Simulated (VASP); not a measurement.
Computed with PW91 GGA, VASP's PBE PAW potentials (set 64) (plane waves; VASP).

A VASP calculation is set up with these files.

POSCAR:
```
MoSi2
1.0
 -1.6126065613   1.6126065613   3.9445900883
  1.6126065613  -1.6126065613   3.9445900883
  1.6126065613   1.6126065613  -3.9445900883
Si Mo
2 1
Cart
  0.0000000000  -0.0000000000   5.2436172491
  1.6126065613   1.6126065613  -1.2990271608
  0.0000000000   0.0000000000   7.8891801766
```

KPOINTS:
```
k-points along high-symmetry lines
10
Line-mode
Reciprocal
  0.000000   0.000000   0.000000 ! GAMMA
  0.000000   0.000000   0.500000 ! X

  0.000000   0.000000   0.500000 ! X
  0.250000   0.250000   0.250000 ! P

  0.250000   0.250000   0.250000 ! P
  0.000000   0.500000  -0.000000 ! N

  0.000000   0.500000  -0.000000 ! N
  0.000000   0.000000   0.000000 ! GAMMA

  0.000000   0.000000   0.000000 ! GAMMA
  0.500000   0.500000  -0.500000 ! M

  0.500000   0.500000  -0.500000 ! M
  0.291803   0.708197  -0.291803 ! S

 -0.291803   0.291803   0.291803 ! S_0
  0.000000   0.000000   0.000000 ! GAMMA

  0.000000   0.000000   0.500000 ! X
 -0.083607   0.083607   0.500000 ! R

  0.500000   0.500000  -0.083607 ! G
  0.500000   0.500000  -0.500000 ! M
```

INCAR:
```
! general
SYSTEM  = MoSi2
PREC    = Accurate
ENCUT   = 520
LREAL   = F
LASPH   = T
ICHARG  = 11

! electronic loop
EDIFF   = 1E-7
NELM    = 100
ALGO    = Normal
LMAXMIX = 4

! smearing
ISMEAR  = 0
SIGMA   = 0.05

! functional
GGA     = 91

! output
LWAVE   = F
LCHARG  = F
LORBIT  = 11
```

POTCAR, in this order: Si Mo_sv (PBE.64 set). Program: vasp_std. Read from the step before: CHGCAR.

What VASP printed:

OSZICAR:
```
       N       E                     dE             d eps       ncg     rms          rms(c)
DAV:   1     0.123946044333E+03    0.12395E+03   -0.11586E+04  2716   0.139E+03
DAV:   2    -0.191960350166E+02   -0.14314E+03   -0.14123E+03  3330   0.334E+02
DAV:   3    -0.220985286495E+02   -0.29025E+01   -0.28352E+01  3589   0.430E+01
DAV:   4    -0.221142526593E+02   -0.15724E-01   -0.15720E-01  3092   0.371E+00
DAV:   5    -0.221144105433E+02   -0.15788E-03   -0.15786E-03  3647   0.338E-01
DAV:   6    -0.221144134632E+02   -0.29199E-05   -0.29206E-05  3177   0.406E-02
DAV:   7    -0.221144135372E+02   -0.74010E-07   -0.73371E-07  3660   0.533E-03
   1 F= -.22114414E+02 E0= -.22114170E+02  d E =-.486639E-03
```

File OUTCAR:
```
 val. band max:       12.0428195440   @ k =  -0.0324   0.0324   0.0324

 cond. band min:      12.1016822609   @ k =   0.0000   0.0556   0.0000



 k-point     1 :       0.0000    0.0000    0.0000
  band No.  band energies     occupation
      1     -48.6086      2.00000
      2     -22.8714      2.00000
      3     -22.8061      2.00000
      4     -22.8061      2.00000
      5      -1.2933      2.00000
      6       5.6951      2.00000
      7       8.5164      2.00000
      8       8.9989      2.00000
      9       9.3731      2.00000
     10       9.3731      2.00000
     11      12.2780      0.00000
     12      14.9598      0.00000
     13      15.2992      0.00000
     14      15.3767      0.00000
     15      15.3767      0.00000

 k-point     2 :       0.0000    0.0000    0.0556
  band No.  band energies     occupation
      1     -48.6076      2.00000
      2     -22.8700      2.00000
      3     -22.8132      2.00000
      4     -22.8122      2.00000
      5      -1.1994      2.00000
      6       5.7788      2.00000
      7       8.1514      2.00000
      8       9.0232      2.00000
      9       9.1373      2.00000
     10       9.7771      2.00000
     11      11.9175      1.99999
     12      14.6352      0.00000
     13      15.2379      0.00000
     14      15.4222      0.00000
     15      15.4446      0.00000

 k-point     3 :       0.0000    0.0000    0.1111
  band No.  band energies     occupation
      1     -48.6047      2.00000
      2     -22.8660      2.00000
      3     -22.8332      2.00000
      4     -22.8295      2.00000
      5      -0.9217      2.00000
      6       6.0125      2.00000
      7       7.6295      2.00000
      8       8.5625      2.00000
      9       9.0996      2.00000
     10      10.3505      2.00000
     11      11.0556      2.00000
     12      14.1649      0.00000
     13      15.1661      0.00000
     14      15.5291      0.00000
     15      15.6322      0.00000

...
```

The density is held fixed in this step, so its total energy and stress have no physical meaning. The printed band maximum and minimum are no band gap: they are only the highest filled and lowest empty levels among the k-points on the path. Band 11 is empty at Γ and filled at the next k-point, so the compound is a metal here.

The compound is MoSi2 in the MoSi2 type structure. It was relaxed first.
